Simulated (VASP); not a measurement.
Consider the following.

```xyz
2
Lattice="0.0000 3.2665 3.2527 3.2591 0.0000 3.2527 3.2591 3.2665 0.0000" Properties=species:S:1:pos:R:3 pbc="T T T"
Sn     0.0000     0.0000     0.0000
Sn     1.7168     1.6333     1.6263
```
Cell charge -0.1.

Level of theory: PBE GGA, VASP's PBE PAW potentials (set 64) (plane waves; VASP). Numerical set-up: NELECT = 28.1, 400 eV cut-off, 6×6×6 Γ-centred mesh, Gaussian smearing of 0.050 eV, potentials Sn_d.

The cell is charged, with a uniform compensating background. Its diagonal stress and pressure therefore hold a term that depends on the background and on the zero chosen for the average potential, and aren't those of neutral grey tin.

Give the force on each atom (eV/Å).

| atom | Fx | Fy | Fz |
|---|---|---|---|
| Sn1 | 0.681 | 0.000 | 0.000 |
| Sn2 | -0.681 | 0.000 | 0.000 |

Give the stress tensor in GPa (positive for a compressed cell).

```
 5.41   0.00   0.00
 0.00   5.47  -1.88
 0.00  -1.88   5.57
```
The pressure is its mean diagonal, 5.48 GPa.

The compound is Sn in the diamond structure, grey tin, stable below 13 °C. The cell was not relaxed at this level, atoms are displaced from their ideal sites. The run is one of a series of settings (NELECT = 28.1 against the base run), some of them coarse on purpose.
